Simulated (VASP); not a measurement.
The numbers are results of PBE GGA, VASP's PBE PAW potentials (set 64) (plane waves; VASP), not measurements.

Input for VASP

POSCAR:
```
Ag, (111) planes slid
1
    2.8920670000     0.0000000000     0.0000000000
   -1.4460330000     2.5046030000     0.0000000000
   -0.5422630000    -0.3130750000    21.2522630000
Ag
9
Direct
  0.0000250000   0.0000130000   0.0001000000
  0.6944690000   0.3472350000   0.1112110000
  0.3889140000   0.6944570000   0.2223220000
  1.0833580000   0.0416790000   0.3334330000
  0.7778030000   0.3889010000   0.4445440000
  0.4722470000   0.7361240000   0.5556560000
  1.1666920000   0.0833460000   0.6667670000
  0.8611360000   0.4305680000   0.7778780000
  0.5555810000   0.7777900000   0.8889890000
```

INCAR:
```
! general
SYSTEM  = Ag, (111) planes slid
PREC    = Normal
ENCUT   = 400
LREAL   = Auto
LASPH   = .TRUE.
SYMPREC = 1E-4

! electronic loop
EDIFF   = 1E-5
NELM    = 100
NELMIN  = 4
ALGO    = Normal
LMAXMIX = 4

! smearing
ISMEAR  = 1
SIGMA   = 0.1

! functional
GGA     = PE

! ions
IBRION  = 2
NSW     = 0
ISIF    = 2
EDIFFG  = -0.03

! output
LWAVE   = .TRUE.
LCHARG  = .FALSE.
```

### KPOINTS
```
Automatic mesh
0
Gamma
14 14 2
0 0 0
```

POTCAR, in this order: Ag (PBE.64 set). Program: vasp_std.

What VASP printed:

OSZICAR:
```
       N       E                     dE             d eps       ncg     rms          rms(c)
DAV:   1     0.620413537298E+03    0.62041E+03   -0.43674E+04 13604   0.135E+03
DAV:   2    -0.873348581155E+01   -0.62915E+03   -0.59926E+03 13770   0.340E+02
DAV:   3    -0.263782088144E+02   -0.17645E+02   -0.17393E+02 14666   0.614E+01
DAV:   4    -0.265099746734E+02   -0.13177E+00   -0.13155E+00 14366   0.503E+00
DAV:   5    -0.265110644031E+02   -0.10897E-02   -0.10896E-02 14439   0.491E-01    0.157E+01
DAV:   6    -0.243241249012E+02    0.21869E+01   -0.76524E+00 13940   0.160E+01    0.102E+01
DAV:   7    -0.242514589558E+02    0.72666E-01   -0.16868E-01 14544   0.303E+00    0.526E+00
DAV:   8    -0.243860201652E+02   -0.13456E+00   -0.12461E+00 15320   0.131E+01    0.161E+00
DAV:   9    -0.242249082873E+02    0.16111E+00   -0.92054E-01 17013   0.100E+01    0.167E-01
DAV:  10    -0.242255425104E+02   -0.63422E-03   -0.11220E-02 14150   0.715E-01    0.105E-01
DAV:  11    -0.242256250901E+02   -0.82580E-04   -0.46644E-04 14281   0.128E-01    0.645E-02
DAV:  12    -0.242256591711E+02   -0.34081E-04   -0.13675E-04 13989   0.151E-01    0.202E-02
DAV:  13    -0.242256602509E+02   -0.10797E-05   -0.21530E-05  8962   0.539E-02
   1 F= -.24225660E+02 E0= -.24225452E+02  d E =-.623265E-03
```

### OUTCAR
```
------------------------ aborting loop because EDIFF is reached ----------------------------------------
  FORCE on cell =-STRESS in cart. coord.  units (eV):
  Direction    XX          YY          ZZ          XY          YZ          ZX
  --------------------------------------------------------------------------------------
  Total        4.1404217      3.7582568      4.6320329      0.3309639      0.4941535      0.8559029
  in kB       43.0926034     39.1151143     48.2091846      3.4445997      5.1430418      8.9080502
  external PRESSURE =      43.4723008 kB  Pullay stress =       0.0000000 kB
  volume of cell :      153.94
      direct lattice vectors                 reciprocal lattice vectors
     2.892067000  0.000000000  0.000000000     0.345773455  0.199632368  0.011763456
    -1.446033000  2.504603000  0.000000000     0.000000000  0.399264874  0.005881720
    -0.542263000 -0.313075000 21.252263000     0.000000000  0.000000000  0.047053813
 POSITION                                       TOTAL-FORCE (eV/Angst)
 -----------------------------------------------------------------------------------
     -0.00000      0.00000      0.00213         0.438191      0.252989      0.632213
      1.44603      0.83487      2.36349        -0.000415     -0.000239      0.016273
      0.00000      1.66974      4.72485         0.003689      0.002130      0.000077
     -0.00000     -0.00000      7.08621         0.005410      0.003123      0.001653
      1.44603      0.83487      9.44757        -0.000000     -0.000000      0.000000
     -0.00000      1.66974     11.80895        -0.005410     -0.003123     -0.001653
      0.00000      0.00000     14.17031        -0.003689     -0.002130     -0.000077
      1.44603      0.83487     16.53167         0.000415      0.000239     -0.016273
      0.00000      1.66973     18.89303        -0.438191     -0.252989     -0.632213
 -----------------------------------------------------------------------------------
    total drift:                                0.002077      0.000597      0.001791
  FREE ENERGIE OF THE ION-ELECTRON SYSTEM (eV)
  ---------------------------------------------------
  free  energy   TOTEN  =       -24.2256602509 eV

  energy  without entropy=      -24.2250369860  energy(sigma->0) =      -24.22545250
```
(Selected blocks of OUTCAR.)

File OUTCAR:
```
 val. band max:        8.3956463381   @ k =  -0.2143   0.3571   0.0000

 cond. band min:       8.3987699925   @ k =   0.3571   0.1429   0.5000


 Fermi energy:         8.3964489694

 k-point     1 :       0.0000    0.0000    0.0000
  band No.  band energies     occupation
      1       0.6429      2.00000
      2       1.0169      2.00000
      3       1.0232      2.00000
      4       1.8635      2.00000
      5       1.8686      2.00000
      6       2.0254      2.00000
      7       2.0553      2.00000
      8       2.1093      2.00000
      9       2.1582      2.00000
     10       3.1221      2.00000
     11       3.5074      2.00000
     12       3.5576      2.00000
     13       3.5829      2.00000
     14       3.5851      2.00000
     15       3.5867      2.00000
     16       3.5876      2.00000
     17       3.5995      2.00000
     18       3.6129      2.00000
     19       3.6213      2.00000
     20       3.6328      2.00000
     21       3.6656      2.00000
     22       3.6857      2.00000
     23       3.6920      2.00000
     24       3.6978      2.00000
     25       3.7148      2.00000
     26       3.7214      2.00000
     27       3.7459      2.00000
     28       3.7663      2.00000
     29       3.7863      2.00000
     30       3.8097      2.00000
     31       3.8260      2.00000
     32       3.8814      2.00000
     33       4.4970      2.00000
     34       4.5022      2.00000
     35       4.5987      2.00000
     36       4.6053      2.00000
     37       4.6098      2.00000
     38       4.6131      2.00000
     39       4.6374      2.00000
     40       4.6841      2.00000
     41       4.7006      2.00000
     42       4.8558      2.00000
     43       4.9174      2.00000
     44       4.9829      2.00000
     45       5.0215      2.00000
     46       5.1171      2.00000
     47       5.1291      2.00000
     48       5.1464      2.00000
     49       5.2714      2.00000
     50       5.3659      2.00000
     51       5.3735      2.00000
...
```

The cell is a supercell, built from Ag (fcc).
